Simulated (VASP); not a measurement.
```
GdS
1.0
    0.00000     2.75449     2.75449
    2.64431     0.00000     2.75449
    2.64431     2.75449     0.00000
Gd S
1 1
Cartesian
  0.00000   0.00000   0.00000
  2.64431   2.75449   2.75449
```

All values below come from PBEsol GGA, VASP's PBE PAW potentials (set 64) (plane waves; VASP). Settings: 480 eV cut-off, 10×10×10 Γ-centred mesh, first-order Methfessel-Paxton smearing of 0.10 eV, potentials Gd_3 S.

The 4f electrons are frozen in the core of the lanthanide potential, so 4f levels, which can set the real gap, and their magnetism are missing.

**Question.** Give the stress tensor in GPa (positive for a compressed cell).

**Answer.** 
```
13.37   0.00   0.00
 0.00   1.12   0.00
 0.00   0.00   1.12
```
The pressure is its mean diagonal, 5.20 GPa.

The structure comes from a computed database's GdS entry (Fm-3m); how it stands against other phases isn't given here. This cell was strained or had an atom moved on purpose. The electron count is odd and the run is not spin-polarised, which forces a metal.
